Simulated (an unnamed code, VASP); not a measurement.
**Cross-check of LuNiO2 (infinite layer prototype) between VASP and the unnamed code**

Aim: how closely do two programs agree when they are given the same cell, functional and k mesh? The cell is invented: As first built, before any earlier steps moved the atoms or strained the cell (in the runner's words): infinite layer prototype, lattice guessed from radii. It may not be a known or stable phase. The two relaxations start from unlike cells of this crystal (the structure described is the unnamed code's start), so only their ends are compared.

Main program and level: unnamed code; plane waves, with VASP 6.6.1 beside it; PBEsol, DFT+U.

## (1) Starting point

It takes space group P4/mmm (No. 123, tetragonal). The conventional cell has a = 3.920 Å, b = 3.920 Å, c = 3.100 Å, α = 90.00°, β = 90.00°, γ = 90.00°. Nearest to Lu lie 8 O at 2.50 Å. Nearest to Ni lie 4 O at 1.96 Å. Nearest to O lie 2 Ni at 1.96 Å and 4 Lu at 2.50 Å. As first built, before any earlier steps moved the atoms or strained the cell (in the runner's words): infinite layer prototype, lattice guessed from radii. Farther neighbours and most contacts between anions are not listed.

## (2) the unnamed code: relaxation of cell and atoms, PBEsol, DFT+U

The unnamed code runs on its default PAW (the set named soft_2) files.

The relaxed volume is the usual yardstick between codes: in a stiff, nearly cubic crystal its relative difference is about their pressure difference at one cell divided by the bulk modulus.

input.yaml

```yaml
crystal:
  lattice:
    - [3.92, 0.0, 0.0]
    - [0.0, 3.92, 0.0]
    - [0.0, 0.0, 3.1]
  atoms:
    - { symbol: Lu, position: [0.5, 0.5, 0.5] }
    - { symbol: Ni, position: [0.0, 0.0, 0.0], spin: 2.0 }
    - { symbol: O, position: [0.5, 0.0, 0.0] }
    - { symbol: O, position: [0.0, 0.5, 0.0] }
magnetization:
  spin_polarized: true
kpoints:
  mp_grid: { grid: [6, 6, 7] }
hamiltonian:
  xc: pbesol
  hubbard:
    sites: [{ species: Ni, l: d, u_eff: 5.4 }]
    projectors: ortho-atomic
scf:
  occupations: { method: fermi_dirac, width: 0.05 }
output: {}
relax:
  cell: {}
  max_steps: 40
```

Started as:

```bash
$ dft run input.yaml --threads 4 --pin off --max-ram 8192MiB --backend cpu --events-out ev --progress --plain --runs-dir out
```

Numbers of over 12 decimals in the logs are rounded to 6 here.

Output:

```text
Engine: dft, aarch64-unknown-linux-gnu
Pseudopotentials: kind: paw
Pseudopotential: Lu, paw, valence charge 25, recommended cutoff 420 eV (normal), Lu.paw
Pseudopotential: Ni, paw, valence charge 18, recommended cutoff 420 eV (normal), Ni.paw
Pseudopotential: O, paw, valence charge 6, recommended cutoff 420 eV (normal), O.paw
Functional definition: PBEsol
  exchange = pbesol_x
  correlation = pbesol_c
Crystal: 4 atoms, lattice volume = 47.636 Å³
Basis set: ecut = 420 eV, 947 PW (Γ), exchange–correlation on 54×54×48 points (8 copies of the dense FFT grid, shifted against one another)
Bands: 35, of which v1, the nominal top of the filled ones, is band 28 counted from 1 (27 counted from 0)
Symmetry: 16 space group operations
Space group: P4/mmm (ITA 123), of the structure as read, at distance tolerance 3.6e-5 Å
Magnetic group: BNS 123.339 (UNI 999), of the structure as read, at distance tolerance 3.6e-5 Å
k-points: 40 of 252
Non-local potential: Lu, projectors of the file, l = 0: 3, l = 1: 2, l = 2: 2, l = 3: 3
Non-local potential: Ni, projectors of the file, l = 0: 3, l = 1: 2, l = 2: 3, l = 3: 1
Non-local potential: O, projectors of the file, l = 0: 2, l = 1: 2, l = 2: 1
PAW form: soft (Blöchl's): semilocal exchange-correlation on the pseudo side does not see the compensation charge
PAW frozen core: Lu, regenerated for the run's functional, and the local potential with it (the file was generated under x = pbe(κ = 0.804, μ = 0.219515), c = pbe(β = 0.066725))
PAW frozen core: Ni, regenerated for the run's functional, and the local potential with it (the file was generated under x = pbe(κ = 0.804, μ = 0.219515), c = pbe(β = 0.066725))
PAW frozen core: O, regenerated for the run's functional, and the local potential with it (the file was generated under x = pbe(κ = 0.804, μ = 0.219515), c = pbe(β = 0.066725))
PAW one-centre angular grid: Lu, 590 points (default); XC on 64 Gauss nodes
PAW one-centre angular grid: Ni, 590 points (default); XC on 64 Gauss nodes
PAW one-centre angular grid: O, 110 points (default); XC on 64 Gauss nodes
Initial density: superposition of atomic densities (chi_scale 0.1, normalization cell, long waves kept (reshape's long-wave potential 0.00 eV rms))
Starting moments: Σ|m| = 2 μB on 1 of 4 sites
Initial wavefunctions: pseudopotential atomic-orbital guess
Functional: x = pbesol(κ = 0.804, μ = 0.123457), c = pbesol(β = 0.046)
SCF iter   1: F=—  HF=-21540.952706 eV  |F-HF|=—  |Δ(HF+E_count)|=         —  Δρ=1.97e-1 (↑7.09e-2 ↓1.97e-1)  dr2=1.98e1  dr2_m=3.98e0  M=0.554 μB ∫|m|=0.680 μB  β_m=0.30  ethr=3.10e-3  ⟨swp⟩=5.4  Hψ=12749  notcnv=0
preconditioner: auto → Resta (q_TF=auto, 2.794 Å⁻¹)  ε∞=7.2  [insulator: Δε(μ)=0.139 eV  Ē_g=14.512 eV  σ=0.050 eV  W_gap=0.52  n_scr=18 (ndim 8)  ℏωp=36.1 eV  f_vac=0.000  D(μ)=0.36/eV (n_scr^D=0)  ε∞_Penn≈7.2]
spin=Collinear: Resta preconditioning applied to the charge; magnetization (m = ρ↑ − ρ↓) channel mixes plain (no charge-response kernel on spin).
SCF iter   2: F=—  HF=-21538.795659 eV  |F-HF|=—  |Δ(HF+E_count)|=    2.16e0  Δρ=5.90e-2 (↑5.90e-2 ↓5.45e-2)  dr2=1.59e0  dr2_m=7.11e-1  M=0.842 μB ∫|m|=1.108 μB  β_m=0.30  ethr=3.10e-3  ⟨swp⟩=4.2  Hψ=7230  notcnv=0  defer=112
preconditioner: auto → Kerker (q_TF=auto, 2.794 Å⁻¹)  [metal: Δε(μ)=0.029 eV  Ē_g=13.876 eV  σ=0.050 eV  W_gap=0.14  n_scr=18 (ndim 8)  ℏωp=36.1 eV  f_vac=0.000  D(μ)=0.86/eV (n_scr^D=4)]
spin=Collinear: Kerker preconditioning applied to the charge; magnetization (m = ρ↑ − ρ↓) channel mixes plain (no charge-response kernel on spin).
SCF iter   3: F=—  HF=-21539.010241 eV  |F-HF|=—  |Δ(HF+E_count)|=   2.15e-1  Δρ=5.28e-2 (↑2.53e-2 ↓5.28e-2)  dr2=8.34e-1  dr2_m=4.57e-1  M=0.900 μB ∫|m|=1.066 μB  β_m=0.30  ethr=2.89e-3  ⟨swp⟩=2.7  Hψ=5592  notcnv=0  defer=111
SCF iter   4: F=—  HF=-21539.121162 eV  |F-HF|=—  |Δ(HF+E_count)|=   1.11e-1  Δρ=3.15e-2 (↑1.98e-2 ↓3.15e-2)  dr2=2.43e-1  dr2_m=2.23e-1  M=0.912 μB ∫|m|=1.081 μB  β_m=0.30  ethr=1.52e-3  ⟨swp⟩=2.5  Hψ=4842  notcnv=0  defer=116
SCF iter   5: F=—  HF=-21539.245158 eV  |F-HF|=—  |Δ(HF+E_count)|=   1.24e-1  Δρ=2.21e-2 (↑2.21e-2 ↓1.13e-2)  dr2=5.96e-2  dr2_m=1.06e-1  M=0.924 μB ∫|m|=1.089 μB  β_m=1.00  ethr=4.42e-4  ⟨swp⟩=3.3  Hψ=5851  notcnv=0  defer=122
SCF iter   6: F=—  HF=-21539.329347 eV  |F-HF|=—  |Δ(HF+E_count)|=   8.42e-2  Δρ=3.86e-3 (↑3.86e-3 ↓3.29e-3)  dr2=1.11e-2  dr2_m=8.99e-4  M=0.915 μB ∫|m|=1.075 μB  β_m=0.30  ethr=1.08e-4  ⟨swp⟩=2.6  Hψ=6211  notcnv=0  defer=127
SCF iter   7: F=—  HF=-21539.406891 eV  |F-HF|=—  |Δ(HF+E_count)|=   7.75e-2  Δρ=4.08e-3 (↑4.08e-3 ↓2.60e-3)  dr2=1.01e-2  dr2_m=1.23e-3  M=0.914 μB ∫|m|=1.059 μB  β_m=0.30  ethr=2.01e-5  ⟨swp⟩=2.5  Hψ=5479  notcnv=0  defer=127
Mixer restart at iter 7: flushing history
[...]
SCF iter  14: F=—  HF=-21539.610564 eV  |F-HF|=—  |Δ(HF+E_count)|=   1.98e-5  Δρ=1.45e-4 (↑1.45e-4 ↓1.03e-4)  dr2=1.06e-5  dr2_m=3.82e-6  M=0.887 μB ∫|m|=0.945 μB  β_m=0.77  ethr=5.44e-8  ⟨swp⟩=2.4  Hψ=5006  notcnv=0  defer=122
SCF iter  15: F=—  HF=-21539.610571 eV  |F-HF|=—  |Δ(HF+E_count)|=   6.63e-6  Δρ=1.30e-4 (↑9.82e-5 ↓1.30e-4)  dr2=1.24e-5  dr2_m=3.04e-7  M=0.887 μB ∫|m|=0.945 μB  β_m=0.57  ethr=1.92e-8  ⟨swp⟩=3.2  Hψ=6447  notcnv=0  defer=122
[...]
SCF 1 converged in 21 iterations: F = -21539.610565 eV  dr2 = 3.44e-8
Symmetry: 1 space group operations
k-points: 128 of 252 (time reversal used)
[...]
preconditioner: auto → Kerker (q_TF=auto, 2.830 Å⁻¹)  [metal: Δε(μ)=0.019 eV  Ē_g=14.894 eV  σ=0.050 eV  W_gap=0.09  n_scr=18 (ndim 8)  ℏωp=37.5 eV  f_vac=0.000  D(μ)=0.43/eV (n_scr^D=0)]
spin=Collinear: Kerker preconditioning applied to the charge; magnetization (m = ρ↑ − ρ↓) channel mixes plain (no charge-response kernel on spin).
[...]
SCF iter   8: F=—  HF=-21539.614392 eV  |F-HF|=—  |Δ(HF+E_count)|=   3.35e-3  Δρ=1.07e-3 (↑1.07e-3 ↓1.04e-3)  dr2=1.38e-3  dr2_m=5.23e-5  M=0.886 μB ∫|m|=0.947 μB  β_m=0.42  ethr=1.98e-5  ⟨swp⟩=3.0  Hψ=24001  notcnv=0  defer=362
SCF iter   9: F=—  HF=-21539.610592 eV  |F-HF|=—  |Δ(HF+E_count)|=   3.80e-3  Δρ=8.03e-4 (↑7.84e-4 ↓8.03e-4)  dr2=6.18e-4  dr2_m=4.09e-5  M=0.887 μB ∫|m|=0.947 μB  β_m=0.70  ethr=2.51e-6  ⟨swp⟩=3.1  Hψ=20386  notcnv=0  defer=362
SCF iter  10: F=—  HF=-21539.610575 eV  |F-HF|=—  |Δ(HF+E_count)|=   1.64e-5  Δρ=2.76e-4 (↑2.60e-4 ↓2.76e-4)  dr2=9.67e-5  dr2_m=1.96e-6  M=0.887 μB ∫|m|=0.945 μB  β_m=0.66  ethr=1.12e-6  ⟨swp⟩=2.1  Hψ=15005  notcnv=0  defer=362
SCF iter  11: F=—  HF=-21539.610575 eV  |F-HF|=—  |Δ(HF+E_count)|=   6.06e-7  Δρ=2.63e-4 (↑2.49e-4 ↓2.63e-4)  dr2=8.25e-5  dr2_m=3.00e-7  M=0.887 μB ∫|m|=0.945 μB  β_m=0.69  ethr=1.76e-7  ⟨swp⟩=2.6  Hψ=17204  notcnv=0  defer=362
SCF iter  12: F=—  HF=-21539.610568 eV  |F-HF|=—  |Δ(HF+E_count)|=   6.89e-6  Δρ=1.18e-4 (↑1.18e-4 ↓9.03e-5)  dr2=1.57e-5  dr2_m=1.73e-7  M=0.887 μB ∫|m|=0.944 μB  β_m=0.65  ethr=1.50e-7  ⟨swp⟩=2.1  Hψ=14058  notcnv=0  defer=362
SCF iter  13: F=—  HF=-21539.610565 eV  |F-HF|=—  |Δ(HF+E_count)|=   3.23e-6  Δρ=4.27e-5 (↑4.27e-5 ↓4.23e-5)  dr2=2.39e-6  dr2_m=1.35e-8  M=0.887 μB ∫|m|=0.944 μB  β_m=0.83  ethr=2.85e-8  ⟨swp⟩=2.0  Hψ=15141  notcnv=0  defer=362
SCF iter  14: F=—  HF=-21539.610565 eV  |F-HF|=—  |Δ(HF+E_count)|=   3.81e-7  Δρ=1.51e-5 (↑1.28e-5 ↓1.51e-5)  dr2=2.74e-7  dr2_m=2.68e-9  M=0.887 μB ∫|m|=0.944 μB  β_m=0.91  ethr=4.35e-9  ⟨swp⟩=2.4  Hψ=14676  notcnv=0  defer=362
iter 15 met the thresholds in force, and the SCF goes on: an eigenvalue changes by 0.88 meV, over its tolerance of 0.50 meV (output.eigenvalues, Limitations)
SCF iter  15: F=-21539.610565 eV  HF=-21539.610565 eV  |F-HF|=2.48e-8  |Δ(HF+E_count)|=   2.92e-8  Δρ=4.35e-6 (↑4.35e-6 ↓4.02e-6)  dr2=2.50e-8  dr2_m=6.22e-10  M=0.887 μB ∫|m|=0.944 μB  β_m=0.96  ethr=1.82e-10  ⟨swp⟩=4.5  Hψ=31020  notcnv=0
SCF iter  16: F=-21539.610565 eV  HF=-21539.610565 eV  |F-HF|=3.13e-10  |Δ(HF+E_count)|=   6.22e-9  Δρ=7.80e-7 (↑5.84e-7 ↓7.80e-7)  dr2=6.38e-10  dr2_m=3.37e-11  M=0.887 μB ∫|m|=0.944 μB  ethr=4.55e-11  ⟨swp⟩=2.9  Hψ=29177  notcnv=0
SCF 2 converged in 16 iterations: F = -21539.610565 eV  dr2 = 6.38e-10
a single-point calculation of the run's input, under the relaxation's own `scf.mixing.negative_modes` where the relaxation goes by `scf.lower_state_search: light` itself or types `scf.max_iter`, was made at the relaxed geometry, from the atoms, with one SCF from other starting moments behind it, in 37 SCF iterations in all. It converged +0.0 meV from the relaxation's final energy, with moments (0.00, 0.83, 0.02, 0.02 [...]
SCF converged after 7 iterations
Magnetization: 0.8875 μB (27.9437 up, 27.0563 down)
Absolute magnetization: 0.9429 μB (∫|ρ↑−ρ↓|, with the PAW one-centre terms)
Spin contamination: 0.0242 ħ² per cell (⟨S²⟩ above its minimum at these occupations)
Per-site moments (μB) at R_I (Å): [(-0.00174782, 1.004111), (0.828766, 0.792214), (0.016121, 0.792214), (0.016121, 0.792214)]
Free energy (F): -21539.610565 eV
Harris-Foulkes:  -21539.610565 eV  (|F-HF|=1.09e-11)
Internal energy: -21539.606607 eV  (E = F + TS)
E sigma→0 (E₀):  -21539.608586 eV
Entropy (-TS):   -0.003958 eV (-0.989 meV/atom)
Fermi energy:    17.342687 eV
--- Per-component energies (eV) ---
  E_band       = -165.407730
  E_kinetic    = 1053.379904
  E_local      = -10223.750419  (includes V_loc(G=0)·N_el)
  E_nonlocal   = 1328.917505
  E_hartree    = 4254.665430
  E_xc         = -446.950604
  E_vxc        = -554.336353  (∫ρ·V_xc dr)
  E_hubbard    = 1.362776  (on-site DFT+U / exact-exchange correction)
  E_vhub       = -20.952702  (the Hubbard potential's part of the band-sum identity)
  E_paw        = -9162.764458  (= ΣΔE_a)
  E_vpaw       = -258.001427  (= ΣTr[D̂ρ^β])
  E_aug_tail   = 0.005339  (compensation charges beyond the density's cutoff)
  E_ewald      = -8345.932114
  E_core_change = 1.460032  (= ΣΔE_core)
  E_smearing   = -0.003958  (= −TS)
  E_closure    = -0.000000  (closes the sum)
  Σ components = -21539.610565   (vs F -21539.610565, Δ=0.00e0)
--- Forces (eV/Å), atoms counted from 1 ---
  atom   1  Lu     0.00000000     0.00000000     0.00000000
  atom   2  Ni    -0.00000000     0.00000000     0.00000000
  atom   3  O      0.00000000     0.00000000     0.00000000
  atom   4  O      0.00000000     0.00000000     0.00000000
  max |Σ_I F_I| component: 6.31e-30 eV/Å
--- Stress (GPa, compression-positive) ---
       -0.007649       0.000000       0.000000
        0.000000      -0.007649       0.000000
        0.000000       0.000000      -0.018979
  P = ⅓ Tr σ = -0.0114 GPa (-0.114 kbar)
--- Relaxed structure (6 steps of the walk, 5 accepted, 2 SCFs on fresh bases) ---
  F+E_penalty+E_count = -21539.61056507 eV   max|allowed force component| = 4.733e-30 eV/Å   (the final SCF, on the basis selected at the relaxed cell)
  cell:  # Å, volume = 44.1325 Å³
    - [3.841038, 0, 0.0]
    - [0, 3.841038, 0.0]
    - [0.0, 0.0, 2.991307]
  atoms:
    - { symbol: Lu, position: [0.5, 0.5, 0.5] }
    - { symbol: Ni, position: [0, 0, 0.0] }
    - { symbol: O, position: [0.5, 0, 0.0] }
    - { symbol: O, position: [0, 0.5, 0.0] }
```

The job ended after 50 s (4 threads of Arm Neoverse V2, shared host; peak memory 0.79 GiB).

(Part 1 of 2 ends here.)

[Lines on the potential files, build, host, timing and source positions are cut from VASP's logs without a mark.]

[Logs are printed without paths, hosts, clocks, repeated set-up lines and the standing remarks that a program may print on its own settings, such as how far it seeks lower states.]

[Hosts, paths, dates, database ids (printed as entryN), source tags and the programs' standing remarks are cut or masked in the printed files.]

[VASP runs that did not converge can be left out without a line of their own.]
